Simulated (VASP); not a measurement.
A convergence study with VASP on MgO (rock salt): a few settings are varied, all else stays as given below, so the limit is that of these other settings. The cell's lengths are 1 % over those of the tabulated start and one atom is moved, so it is off equilibrium.

```
MgO
1.0
    0.00000     2.12605     2.12605
    2.12605     0.00000     2.12605
    2.12605     2.12605     0.00000
Mg O
1 1
Cartesian
  0.00000   0.00000   0.00000
  2.18665   2.12605   2.12605
```

Level of theory: LDA (Ceperley-Alder, Perdew-Zunger), VASP's LDA PAW potentials (set 64) (plane waves; VASP). The last row used: LREAL = Auto, 700 eV cut-off, 9×9×9 Γ-centred mesh, Gaussian smearing of 0.050 eV, potentials Mg O.

Gaps are read on the run's mesh, which can miss a band edge.

| setting | E (eV/atom) | pressure (GPa) | gap on the mesh (eV) | plane waves |
|---|---|---|---|---|
| ENCUT = 400, LREAL = .FALSE., PREC = Normal | -6.7031 | -16.24 | 4.389 | 361 |
| ENCUT = 500, LREAL = .FALSE., PREC = Normal | -6.6928 | -11.30 | 4.384 | 531 |
| ENCUT = 600, LREAL = .FALSE., PREC = Normal | -6.6939 | -11.56 | 4.385 | 652 |
| ENCUT = 700, LREAL = .FALSE., PREC = Normal | -6.6958 | [?] | 4.388 | 869 |
| ENCUT = 400, LREAL = .FALSE., PREC = Accurate | -6.7029 | -16.26 | 4.389 | 361 |
| ENCUT = 500, LREAL = .FALSE., PREC = Accurate | -6.6924 | -11.35 | 4.384 | 531 |
| ENCUT = 600, LREAL = .FALSE., PREC = Accurate | -6.6938 | -11.55 | 4.385 | 652 |
| ENCUT = 400, LREAL = Auto, PREC = Normal | -6.7029 | -16.12 | 4.389 | 361 |
| ENCUT = 500, LREAL = Auto, PREC = Normal | [?] | [?] | 4.384 | 531 |
| ENCUT = 600, LREAL = Auto, PREC = Normal | -6.6938 | -11.47 | 4.385 | 652 |
| ENCUT = 700, LREAL = Auto, PREC = Normal | -6.6955 | -11.65 | 4.388 | 869 |
| ENCUT = 400, LREAL = Auto, PREC = Accurate | -6.7032 | -16.29 | 4.389 | 361 |
| ENCUT = 500, LREAL = Auto, PREC = Accurate | -6.6929 | -11.34 | 4.383 | 531 |
| ENCUT = 600, LREAL = Auto, PREC = Accurate | -6.6938 | -11.52 | 4.385 | 652 |
| ENCUT = 700, LREAL = Auto, PREC = Accurate | -6.6958 | -11.57 | 4.388 | 869 |

**Question.** What belongs in the gaps?

**Answer.** 
- ENCUT = 700, LREAL = .FALSE., PREC = Normal, pressure (GPa): -11.59
- ENCUT = 500, LREAL = Auto, PREC = Normal, E (eV/atom): -6.6922
- ENCUT = 500, LREAL = Auto, PREC = Normal, pressure (GPa): -11.20

Left out are rungs that failed or repeat a setting and relaxations that didn't move; long series are thinned to 24 rows.

The compound is MgO in the rock salt structure. The cell was not relaxed at this level, it is distorted from the ideal structure.
